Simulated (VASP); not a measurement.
These are PBE GGA, VASP's PBE PAW potentials (set 64) (plane waves; VASP) values and carry that method's errors.

VASP input:

### KPOINTS
```
k-points along high-symmetry lines
15
Line-mode
Reciprocal
  0.000000   0.000000   0.000000 ! GAMMA
  0.500000   0.000000   0.500000 ! X

  0.500000   0.000000   0.500000 ! X
  0.625000   0.250000   0.625000 ! U

  0.375000   0.375000   0.750000 ! K
  0.000000   0.000000   0.000000 ! GAMMA

  0.000000   0.000000   0.000000 ! GAMMA
  0.500000   0.500000   0.500000 ! L

  0.500000   0.500000   0.500000 ! L
  0.500000   0.250000   0.750000 ! W

  0.500000   0.250000   0.750000 ! W
  0.500000   0.000000   0.500000 ! X
```

POSCAR:
```
CoSi2
1
   -0.0000000000     2.6796266039     2.6796266039
    2.6796266039     0.0000000000     2.6796266039
    2.6796266039     2.6796266039    -0.0000000000
Co Si
1 2
Direct
  0.0000000000   0.0000000000   0.0000000000
  0.2500000000   0.2500000000   0.2500000000
  0.7500000000   0.7500000000   0.7500000000
```

INCAR:
```
ALGO = Normal
EDIFF = 1E-7
ENCUT = 520
GGA = PE
ICHARG = 11
ISMEAR = 0
LASPH = T
LCHARG = F
LMAXMIX = 4
LORBIT = 11
LREAL = F
LWAVE = F
NELM = 100
PREC = Accurate
SIGMA = 0.05
SYSTEM = CoSi2
```

POTCAR, in this order: Co Si (PBE.64 set). Program: vasp_std. Read from the step before: CHGCAR.

Output of the run:

**OSZICAR**
```
       N       E                     dE             d eps       ncg     rms          rms(c)
DAV:   1     0.695043006415E+02    0.69504E+02   -0.71730E+03  2168   0.136E+03
DAV:   2    -0.150564345870E+02   -0.84561E+02   -0.79399E+02  2196   0.253E+02
DAV:   3    -0.188114796597E+02   -0.37550E+01   -0.36120E+01  2824   0.609E+01
DAV:   4    -0.189050855313E+02   -0.93606E-01   -0.89460E-01  2704   0.835E+00
DAV:   5    -0.189076149067E+02   -0.25294E-02   -0.25274E-02  2832   0.145E+00
DAV:   6    -0.189077513931E+02   -0.13649E-03   -0.13648E-03  3212   0.279E-01
DAV:   7    -0.189077529856E+02   -0.15926E-05   -0.15925E-05  2856   0.253E-02
DAV:   8    -0.189077530553E+02   -0.69648E-07   -0.70326E-07  2260   0.382E-03
   1 F= -.18907753E+02 E0= -.18906826E+02  d E =-.185332E-02
```

**OUTCAR**
```
 val. band max:       10.8886770321   @ k =   0.2143   0.2143   0.4286

 cond. band min:      10.9123737698   @ k =   0.0536   0.0536   0.1071



 k-point     1 :       0.0000    0.0000    0.0000
  band No.  band energies     occupation
      1      -3.0422      2.00000
      2       5.9978      2.00000
      3       5.9978      2.00000
      4       5.9978      2.00000
      5       8.1650      2.00000
      6       8.1650      2.00000
      7      10.8068      1.99391
      8      13.4673      0.00000
      9      13.4673      0.00000
     10      13.4727      0.00000
     11      13.5173      0.00000
     12      13.5173      0.00000

 k-point     2 :       0.0357    0.0000    0.0357
  band No.  band energies     occupation
      1      -3.0164      2.00000
      2       5.9485      2.00000
      3       5.9988      2.00000
      4       5.9988      2.00000
      5       8.1416      2.00000
      6       8.1717      2.00000
      7      10.8422      1.91816
      8      12.8469      0.00000
      9      12.8469      0.00000
     10      13.4243      0.00000
     11      13.5225      0.00000
     12      14.1753      0.00000

 k-point     3 :       0.0714    0.0000    0.0714
  band No.  band energies     occupation
      1      -2.9390      2.00000
      2       5.8096      2.00000
      3       6.0019      2.00000
      4       6.0019      2.00000
      5       8.0701      2.00000
      6       8.1916      2.00000
      7      10.9362      0.35895
      8      12.2396      0.00000
      9      12.2396      0.00000
     10      13.1300      0.00000
     11      13.6910      0.00000
     12      14.8689      0.00000

 k-point     4 :       0.1071    0.0000    0.1071
  band No.  band energies     occupation
      1      -2.8104      2.00000
      2       5.6035      2.00000
      3       6.0082      2.00000
      4       6.0082      2.00000
      5       7.9468      2.00000
      6       8.2239      2.00000
      7      11.0601      0.00001
...
```

The density is held fixed in this step, so its total energy and stress have no physical meaning.

The compound is CoSi2 in the fluorite structure. It was relaxed first. The run is not spin-polarised, so no magnetic state was tried. The electron count is odd and the run is not spin-polarised, which forces a metal.
